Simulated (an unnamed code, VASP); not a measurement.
# W (W wire along [110], 3 atoms a period): VASP beside the unnamed code

Aim: how closely do two programs agree when they are given the same cell, functional and k mesh? Of the first pair: The structure shown is the start of the unnamed-code relaxation below; VASP solves that cell, so the two are compared at the walk's first step.

Calculated with the unnamed code; plane waves, with VASP 6.6.1 beside it; PBE.

**1. The structure**

The cell holds 3 atoms: 3 W. Cell: a = 9.970 Å, b = 6.800 Å, c = 4.483 Å, α = 90.0°, β = 90.0°, γ = 90.0°. Vacuum lies along a and b. The structure's axis is c.

**2. The unnamed code: relaxation, PBE**

The unnamed code runs on its default PAW (the set named soft_2) files.

The two programs are compared at the cell with which this relaxation starts, whose forces are those of its first step.

Contents of input.yaml:

```yaml
crystal:
  lattice:
    - [9.97, 0.0, 0.0]
    - [0.0, 6.8, 0.0]
    - [0.0, 0.0, 4.4830569927]
  atoms:
    - { symbol: W, position: [0.5, 0.5, 0.0] }
    - { symbol: W, position: [0.341023069, 0.5, 0.5] }
    - { symbol: W, position: [0.658976931, 0.5, 0.5] }
kpoints:
  mp_grid: { grid: [1, 1, 18] }
scf:
  occupations: { method: fermi_dirac, width: 0.05 }
hamiltonian:
  xc: pbe
relax:
  cell: { fix: [a, b, alpha, beta, gamma] }
  max_steps: 60
```

Launch:

```console
dft run input.yaml --threads 4 --pin off --max-ram 16384MiB --backend cpu --events-out ev --progress --plain --runs-dir out
```

Numbers of over 12 decimals in the logs are rounded to 6 here.

The log of the run:

```text
Engine: dft, aarch64-unknown-linux-gnu
Pseudopotentials: kind: paw
Pseudopotential: W, paw, valence charge 14, recommended cutoff 420 eV (normal), W.paw
Functional definition: PBE
  parameter kappa = 0.804
  parameter beta = 0.066725
  exchange = pbe_x(kappa = kappa, mu = beta*pi^2/3)
  correlation = pbe_c(beta = beta)
Crystal: 3 atoms, lattice volume = 303.933 Å³
Basis set: ecut = 420 eV, 5929 PW (Γ), exchange–correlation on 144×96×60 points (8 copies of the dense FFT grid, shifted against one another)
Bands: 26, of which v1, the nominal top of the filled ones, is band 21 counted from 1 (20 counted from 0)
Symmetry: 8 space group operations
Space group: Pmmm (ITA 47), of the structure as read, at distance tolerance 6.7e-5 Å
k-points: 10 of 18
Non-local potential: W, projectors of the file, l = 0: 3, l = 1: 2, l = 2: 2, l = 3: 1
PAW form: soft (Blöchl's): semilocal exchange-correlation on the pseudo side does not see the compensation charge
PAW one-centre angular grid: W, 590 points (default); XC on 64 Gauss nodes
Initial density: superposition of atomic densities (neutral atoms: chi_scale 0, normalization atom), corrected by the library's trained network
Initial wavefunctions: pseudopotential atomic-orbital guess
Functional: x = pbe(κ = 0.804, μ = 0.219515), c = pbe(β = 0.066725)
SCF iter   1: F=—  HF=-31139.080782 eV  |F-HF|=—  |Δ(HF+E_count)|=         —  Δρ=9.16e-3  dr2=3.45e-1  ethr=1.77e-3  ⟨swp⟩=5.7  Hψ=1026  notcnv=0
preconditioner: auto → LDOS  [metal: Δε(μ)=0.074 eV  Ē_g=2.036 eV  σ=0.050 eV  W_gap=0.35  n_scr=44 (ndim 8)  ℏωp=9.0 eV  f_vac=0.545  D(μ)=5.30/eV (n_scr^D=24)  β→1.0]
SCF iter   2: F=—  HF=-31139.179008 eV  |F-HF|=—  |Δ(HF+E_count)|=   9.82e-2  Δρ=1.65e-2  dr2=1.85e0  ethr=8.20e-4  ⟨swp⟩=4.0  Hψ=619  notcnv=0  recentre
SCF iter   3: F=—  HF=-31139.047565 eV  |F-HF|=—  |Δ(HF+E_count)|=   1.31e-1  Δρ=3.26e-3  dr2=6.40e-2  ethr=8.20e-4  ⟨swp⟩=2.3  Hψ=403  notcnv=0
SCF iter   4: F=—  HF=-31139.043301 eV  |F-HF|=—  |Δ(HF+E_count)|=   4.26e-3  Δρ=8.37e-4  dr2=4.55e-3  ethr=1.52e-4  ⟨swp⟩=1.7  Hψ=343  notcnv=0
SCF iter   5: F=—  HF=-31139.043085 eV  |F-HF|=—  |Δ(HF+E_count)|=   2.16e-4  Δρ=2.40e-4  dr2=2.37e-4  ethr=1.08e-5  ⟨swp⟩=2.0  Hψ=320  notcnv=0
SCF iter   6: F=—  HF=-31139.043120 eV  |F-HF|=—  |Δ(HF+E_count)|=   3.54e-5  Δρ=4.81e-5  dr2=1.37e-5  ethr=5.65e-7  ⟨swp⟩=2.0  Hψ=329  notcnv=0
SCF iter   7: F=—  HF=-31139.043104 eV  |F-HF|=—  |Δ(HF+E_count)|=   1.63e-5  Δρ=2.33e-5  dr2=1.38e-6  ethr=3.26e-8  ⟨swp⟩=2.0  Hψ=350  notcnv=0
SCF iter   8: F=—  HF=-31139.043106 eV  |F-HF|=—  |Δ(HF+E_count)|=   1.61e-6  Δρ=6.48e-6  dr2=3.78e-7  ethr=3.29e-9  ⟨swp⟩=2.1  Hψ=377  notcnv=0
SCF iter   9: F=-31139.043106 eV  HF=-31139.043106 eV  |F-HF|=1.96e-8  |Δ(HF+E_count)|=   9.37e-8  Δρ=1.64e-6  dr2=1.23e-8  ethr=2.38e-10  ⟨swp⟩=3.1  Hψ=1045  notcnv=0
SCF 1 converged in 9 iterations: F = -31139.043106 eV  dr2 = 1.23e-8
  greatest PAW one-centre occupation: 1.000 electrons in one spin orbital (limit 2), on the W atom at site 2 (counted from 0), in its partial waves of l = 0
relax step   1: F+E_penalty+E_count = -31139.04310565 eV  Δ(F+E_penalty+E_count) = +0.000e0 eV  max|allowed force component| = 5.159e0 eV/Å  Δτ_max = 0.0000 Å  P = -6.670 GPa  Ω = 303.933 Å³  fix = [a, b, alpha, beta, gamma]  reactions: a -8.543, b -0.534 GPa  (9 SCF iters, dr2 threshold 1.00e-7 eV, accepted)
[...]
relax step   5: F+E_penalty+E_count = -31142.43729148 eV  Δ(F+E_penalty+E_count) = -1.021e-2 eV  max|allowed force component| = 1.131e-1 eV/Å  Δτ_max = 0.0170 Å  P = -0.291 GPa  Ω = 284.472 Å³  energy of the carried Pulay correction = +9.587e-4 eV  fix = [a, b, alpha, beta, gamma]  reactions: a -0.024, b -0.637 GPa  (7 SCF iters, dr2 threshold 3.00e-7 eV, accepted)
[...]
relax step   6: F+E_penalty+E_count = -31142.43765713 eV  Δ(F+E_penalty+E_count) = -3.656e-4 eV  max|allowed force component| = 7.706e-2 eV/Å  Δτ_max = 0.0034 Å  P = -0.097 GPa  Ω = 283.839 Å³  energy of the carried Pulay correction = +9.917e-4 eV  fix = [a, b, alpha, beta, gamma]  reactions: a +0.241, b -0.639 GPa  (6 SCF iters, dr2 threshold 3.00e-7 eV, accepted)
[...]
relax step   7: F+E_penalty+E_count = -31142.43783499 eV  Δ(F+E_penalty+E_count) = -1.779e-4 eV  max|allowed force component| = 1.265e-3 eV/Å  Δτ_max = 0.0020 Å  P = -0.168 GPa  Ω = 283.931 Å³  energy of the carried Pulay correction = +9.869e-4 eV  fix = [a, b, alpha, beta, gamma]  reactions: a +0.132, b -0.638 GPa  (5 SCF iters, dr2 threshold 3.00e-7 eV, accepted)
[...]
relax step   8: F+E_penalty+E_count = -31142.43666646 eV  Δ(F+E_penalty+E_count) = +1.169e-3 eV  max|allowed force component| = 9.270e-4 eV/Å  Δτ_max = 0.0000 Å  P = -0.167 GPa  Ω = 283.931 Å³  fix = [a, b, alpha, beta, gamma]  reactions: a +0.135, b -0.638 GPa  stress off target by 4.78e-5 GPa on what of the cell is left free  SCF on the basis re-selected at this cell (its energy is not comparable with the rows above)  (7 SCF iters)
basis re-selected at this cell: Δ(F+E_penalty+E_count) = +1.169e-3 eV, ΔP = +0.001 GPa vs the last step (what re-selecting the basis moved, of the pressure what is left beyond the Pulay correction that the steps carried, after the strain that the cell walked since its last selection, with what the two solves' SCF thresholds leave and, on support functions, any second-order correction that the steps lacked; it is no m [...]
SCF converged after 7 iterations
Free energy (F): -31142.436666 eV
Harris-Foulkes:  -31142.436666 eV  (|F-HF|=1.09e-11)
Internal energy: -31142.392816 eV  (E = F + TS)
E sigma→0 (E₀):  -31142.414741 eV
Entropy (-TS):   -0.043850 eV (-14.617 meV/atom)
Fermi energy:    0.664191 eV
--- Per-component energies (eV) ---
  E_band       = -1150.969008
  E_kinetic    = 1337.210647
  E_local      = -10107.971911  (includes V_loc(G=0)·N_el)
  E_nonlocal   = 16.587721
  E_hartree    = 4339.788757
  E_xc         = -788.007377
  E_vxc        = -699.337226  (∫ρ·V_xc dr)
  E_paw        = -25690.089245  (= ΣΔE_a)
  E_vpaw       = -377.035727  (= ΣTr[D̂ρ^β])
  E_aug_tail   = -0.000186  (compensation charges beyond the density's cutoff)
  E_ewald      = -249.911222
  E_smearing   = -0.043850  (= −TS)
  E_closure    = -0.000000  (closes the sum)
  Σ components = -31142.436666   (vs F -31142.436666, Δ=0.00e0)
--- Forces (eV/Å), atoms counted from 1 ---
  atom   1  W     -0.00000000    -0.00000000     0.00000000
  atom   2  W      0.00092697     0.00000000     0.00000000
  atom   3  W     -0.00092697    -0.00000000    -0.00000000
  max |Σ_I F_I| component: 6.31e-29 eV/Å
--- Stress (GPa, compression-positive) ---
        0.135163      -0.000000       0.000000
       -0.000000      -0.637616       0.000000
        0.000000       0.000000       0.000048
  P = ⅓ Tr σ = -0.1675 GPa (-1.675 kbar)
--- Relaxed structure (7 steps of the walk, 7 accepted, 1 SCFs on fresh bases) ---
  F+E_penalty+E_count = -31142.43666646 eV   max|allowed force component| = 9.270e-4 eV/Å   (the final SCF, on the basis selected at the relaxed cell)
  cell:  # Å, volume = 283.9305 Å³
    - [9.97, 0, 0]
    - [0, 6.8, 0]
    - [0, 0, 4.188013]
  atoms:
    - { symbol: W, position: [0.5, 0.500000, 0] }
    - { symbol: W, position: [0.376281, 0.500000, 0.5] }
    - { symbol: W, position: [0.623719, 0.500000, 0.5] }
```

The job ended after 9.1 s (4 threads of Arm Neoverse V1, shared host; peak memory 0.57 GiB).

**3. VASP: single point, PBE, start cell, pair 1**

The same cell, functional, mesh and smearing now go to VASP, with its own data sets.

Lines of VASP's logs that name or quote its potential files are left out.

Contents of INCAR:

```
SYSTEM = W
PREC = Accurate
ENCUT = 520
EDIFF = 1E-06
NELM = 120
ISMEAR = -1
SIGMA = 0.05
LREAL = .FALSE.
ALGO = Normal
GGA = PE
NBANDS = 15
LASPH = .TRUE.
LORBIT = 11
LWAVE = .FALSE.
LCHARG = .FALSE.
ISIF = 2
GGA_COMPAT = .FALSE.
```

Contents of POSCAR:

```
W
1.0
    9.9700000000      0.0000000000      0.0000000000
    0.0000000000      6.8000000000      0.0000000000
    0.0000000000      0.0000000000      4.4830570000
W
3
Direct
    0.5000000000      0.5000000000      0.0000000000
    0.3410230692      0.5000000000      0.5000000000
    0.6589769308      0.5000000000      0.5000000000
```

Contents of KPOINTS:

```
Automatic mesh
0
Gamma
1 1 18
0 0 0
```

The projector-augmented-wave data sets are W (PBE family, release 64).

Launch:

```console
mpirun -np 1 vasp_std
```

The log of the run:

```text
[banner, memory and clock lines left out]
running    1 mpi-ranks, on    1 nodes
 distrk:  each k-point on    1 cores,    1 groups
 distr:  one band on    1 cores,    1 groups

 POSCAR found type information on POSCAR W
 POSCAR found :  1 types and       3 ions
 LDA part: xc-table for (Slater+PW92), standard interpolation
 POSCAR, INCAR and KPOINTS ok, starting setup
 FFT: planning ... GRIDC
 FFT: planning ... GRID_SOFT
 FFT: planning ... GRID
 WAVECAR not read
 entering main loop
       N       E                     dE             d eps       ncg     rms          rms(c)
DAV:   1     0.594524935020E+02    0.59452E+02   -0.50909E+03   300   0.830E+02
DAV:   2    -0.128160282451E+02   -0.72269E+02   -0.65547E+02   521   0.117E+02
DAV:   3    -0.261929809398E+02   -0.13377E+02   -0.12863E+02   413   0.550E+01
DAV:   4    -0.269068445675E+02   -0.71386E+00   -0.70463E+00   537   0.121E+01
DAV:   5    -0.269232651277E+02   -0.16421E-01   -0.16344E-01   434   0.187E+00    0.153E+01
DAV:   6    -0.282526799961E+02   -0.13294E+01   -0.61152E+01   513   0.249E+01    0.133E+01
DAV:   7    -0.239804453634E+02    0.42722E+01   -0.30416E+01   500   0.178E+01    0.554E+00
DAV:   8    -0.234968666511E+02    0.48358E+00   -0.48993E+00   502   0.780E+00    0.226E+00
DAV:   9    -0.234234872386E+02    0.73379E-01   -0.24452E-01   506   0.224E+00    0.929E-01
DAV:  10    -0.234187910217E+02    0.46962E-02   -0.35872E-02   556   0.825E-01    0.278E-01
DAV:  11    -0.234206757630E+02   -0.18847E-02   -0.48810E-03   579   0.318E-01    0.198E-01
DAV:  12    -0.234228198956E+02   -0.21441E-02   -0.31978E-03   469   0.220E-01    0.897E-02
DAV:  13    -0.234246124661E+02   -0.17926E-02   -0.18408E-03   465   0.222E-01    0.870E-02
DAV:  14    -0.234253632776E+02   -0.75081E-03   -0.29152E-03   511   0.230E-01    0.133E-01
DAV:  15    -0.234252173303E+02    0.14595E-03   -0.86361E-04   509   0.131E-01    0.177E-02
DAV:  16    -0.234252286319E+02   -0.11302E-04   -0.12234E-04   527   0.528E-02    0.157E-02
DAV:  17    -0.234252233093E+02    0.53226E-05   -0.15099E-05   440   0.259E-02    0.423E-03
DAV:  18    -0.234252230416E+02    0.26774E-06   -0.25988E-06   392   0.794E-03
   1 F= -.23425223E+02 E0= -.23394815E+02  d E =-.608167E-01
```

Hardware: 1 MPI rank of Intel Xeon Platinum 8259CL at 2.50GHz (Skylake/Cascade Lake), shared host.

(Part 1 of 2 ends here.)

[Lines on the potential files, build, host, timing and source positions are cut from VASP's logs without a mark.]

[Logs are printed without paths, hosts, clocks, repeated set-up lines and the standing remarks that a program may print on its own settings, such as how far it seeks lower states.]

[Hosts, paths, dates, database ids (printed as entryN), source tags and the programs' standing remarks are cut or masked in the printed files.]

[VASP runs that did not converge can be left out without a line of their own.]
